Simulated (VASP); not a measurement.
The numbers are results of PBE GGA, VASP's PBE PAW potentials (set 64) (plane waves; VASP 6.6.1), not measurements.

The input files of a VASP run:

**KPOINTS**
```
K-points
0
gamma
14 14 14
```

**INCAR**
```
SYSTEM = W
PREC = Accurate
ENCUT = 480
EDIFF = 1E-7
NELM = 100
ALGO = Normal
LREAL = .FALSE.
LASPH = .TRUE.
ISMEAR = 1
SIGMA = 0.1
GGA = PE
LMAXMIX = 6
LWAVE = .FALSE.
LCHARG = .FALSE.
ISIF = 2
```

POSCAR:
```
W
1
   -1.5457504180     1.5935571320     1.5457504180
    1.5457504180    -1.5935571320     1.5457504180
    1.5457504180     1.5935571320    -1.5457504180
W
1
Direct
  0.0000000000   0.0000000000   0.0000000000
```

POTCAR, in this order: W_sv (PBE.64 set). Program: vasp_std.

The run wrote:

**OUTCAR**
```
 ion  position               nearest neighbor table
   1  0.000  0.000  0.000-
  LATTYP: Found a body centered tetragonal cell.
 ALAT       =     3.0915008360
 C/A-ratio  =     1.0309278351
 Subroutine PRICEL returns:
 Original cell was already a primitive cell.
 Subroutine GETGRP returns: Found 16 space group operations
The static configuration has the point symmetry D_4h.
The dynamic configuration has the point symmetry D_4h.
 Subroutine INISYM returns: Found 16 space group operations
 Subroutine IBZKPT returns following result:
 Found    244 irreducible k-points:

 Following reciprocal coordinates:
            Coordinates               Weight
  0.000000  0.000000  0.000000      1.000000
  0.071429  0.000000 -0.000000      8.000000
  0.142857  0.000000 -0.000000      8.000000
  0.214286  0.000000 -0.000000      8.000000
  0.285714  0.000000 -0.000000      8.000000
  0.357143  0.000000 -0.000000      8.000000
  0.428571  0.000000 -0.000000      8.000000
  0.500000  0.000000 -0.000000      4.000000
  0.000000  0.071429  0.000000      4.000000
  0.071429  0.071429  0.000000     16.000000
  0.142857  0.071429  0.000000     16.000000
  0.214286  0.071429  0.000000     16.000000
  0.285714  0.071429 -0.000000     16.000000
  0.357143  0.071429  0.000000     16.000000
  0.428571  0.071429  0.000000     16.000000
  0.500000  0.071429  0.000000     16.000000
 -0.428571  0.071429  0.000000     16.000000
 -0.357143  0.071429  0.000000     16.000000
 -0.285714  0.071429  0.000000     16.000000
 -0.214286  0.071429  0.000000     16.000000
 -0.142857  0.071429  0.000000      8.000000
  0.000000  0.142857  0.000000      4.000000
  0.071429  0.142857  0.000000     16.000000
  0.142857  0.142857  0.000000     16.000000
  0.214286  0.142857  0.000000     16.000000
  0.285714  0.142857  0.000000     16.000000
  0.357143  0.142857 -0.000000     16.000000
  0.428571  0.142857 -0.000000     16.000000
  0.500000  0.142857  0.000000     16.000000
 -0.428571  0.142857  0.000000     16.000000
 -0.357143  0.142857  0.000000     16.000000
 -0.285714  0.142857  0.000000      8.000000
  0.000000  0.214286  0.000000      4.000000
  0.071429  0.214286  0.000000     16.000000
  0.142857  0.214286  0.000000     16.000000
  0.214286  0.214286 -0.000000     16.000000
  0.285714  0.214286  0.000000     16.000000
  0.357143  0.214286 -0.000000     16.000000
  0.428571  0.214286 -0.000000     16.000000
  0.500000  0.214286 -0.000000     16.000000
   k-points           NKPTS =    244   k-points in BZ     NKDIM =    244   number of bands    NBANDS=     11
   number of dos      NEDOS =    301   number of ions     NIONS =      1
   total plane-waves  NPLWV =   8000
   dimension x,y,z NGX =    20 NGY =   20 NGZ =   20
   dimension x,y,z NGXF=    40 NGYF=   40 NGZF=   40
   ions per type =               1
   PREC   = accura    normal or accurate (medium, high low for compatibility)
   ISTART =      0    job   : 0-new  1-cont  2-samecut
   ICHARG =      2    charge: 1-file 2-atom 10-const
   ISPIN  =      1    spin polarized calculation?
   LNONCOLLINEAR =      F non collinear calculations
   LSORBIT =      F    spin-orbit coupling
   INIWAV =      1    electr: 0-lowe 1-rand  2-diag
   ENCUT  =  480.0 eV  35.28 Ry    5.94 a.u.   4.83  4.83  4.83*2*pi/ulx,y,z
   NELM   =    100;   NELMIN=  2; NELMDL= -5     # of ELM steps
   EDIFF  = 0.1E-06   stopping-criterion for ELM
   LREAL  =      F    real-space projection
   NLSPLINE    = F    spline interpolate recip. space projectors
   LMAXMIX     =    6 max onsite mixed and CHGCAR
...
```

File OSZICAR:
```
       N       E                     dE             d eps       ncg     rms          rms(c)
DAV:   1     0.734287231093E+02    0.73429E+02   -0.75467E+03  5384   0.139E+03
DAV:   2    -0.119968673793E+02   -0.85426E+02   -0.82358E+02  5755   0.323E+02
DAV:   3    -0.134605033834E+02   -0.14636E+01   -0.14458E+01  6099   0.420E+01
DAV:   4    -0.134676298155E+02   -0.71264E-02   -0.71255E-02  5828   0.321E+00
DAV:   5    -0.134676850580E+02   -0.55242E-04   -0.55245E-04  6022   0.285E-01    0.225E+01
DAV:   6    -0.130123187102E+02    0.45537E+00   -0.50650E-01  5749   0.970E+00    0.940E+00
DAV:   7    -0.128846313514E+02    0.12769E+00   -0.29357E-01  5962   0.694E+00    0.561E-01
DAV:   8    -0.128804829937E+02    0.41484E-02   -0.37756E-03  5560   0.941E-01    0.707E-02
DAV:   9    -0.128804737729E+02    0.92207E-05   -0.90165E-05  6240   0.127E-01    0.463E-02
DAV:  10    -0.128804703312E+02    0.34418E-05   -0.15196E-05  5836   0.573E-02    0.776E-03
DAV:  11    -0.128804709319E+02   -0.60074E-06   -0.16570E-07  4812   0.591E-03    0.614E-04
DAV:  12    -0.128804707902E+02    0.14169E-06   -0.92793E-09  3029   0.131E-03    0.113E-04
DAV:  13    -0.128804707843E+02    0.59131E-08   -0.11458E-09  2795   0.498E-04
   1 F= -.12880471E+02 E0= -.12880315E+02  d E =-.467445E-03
```

OUTCAR:
```
------------------------ aborting loop because EDIFF is reached ----------------------------------------
  FORCE on cell =-STRESS in cart. coord.  units (eV):
  Direction    XX          YY          ZZ          XY          YZ          ZX
  --------------------------------------------------------------------------------------
  Total        2.2305203      1.4712461      2.2305203     -0.0000000      0.0000000      0.0000000
  in kB      234.6445030    154.7709795    234.6445030     -0.0000000      0.0000000      0.0000000
  external PRESSURE =     208.0199952 kB  Pullay stress =       0.0000000 kB
  volume of cell :       15.23
      direct lattice vectors                 reciprocal lattice vectors
    -1.545750418  1.593557132  1.545750418     0.000000000  0.313763460  0.323467485
     1.545750418 -1.593557132  1.545750418     0.323467485  0.000000000  0.323467485
     1.545750418  1.593557132 -1.545750418     0.323467485  0.313763460  0.000000000
 POSITION                                       TOTAL-FORCE (eV/Angst)
 -----------------------------------------------------------------------------------
      0.00000      0.00000      0.00000         0.000000      0.000000     -0.000000
 -----------------------------------------------------------------------------------
    total drift:                               -0.000000     -0.000000      0.000000
  FREE ENERGIE OF THE ION-ELECTRON SYSTEM (eV)
  ---------------------------------------------------
  free  energy   TOTEN  =       -12.8804707843 eV

  energy  without entropy=      -12.8800033392  energy(sigma->0) =      -12.88031497
```
(Selected blocks of OUTCAR.)

The compound is W in the bcc structure. This cell was strained or had an atom moved on purpose.
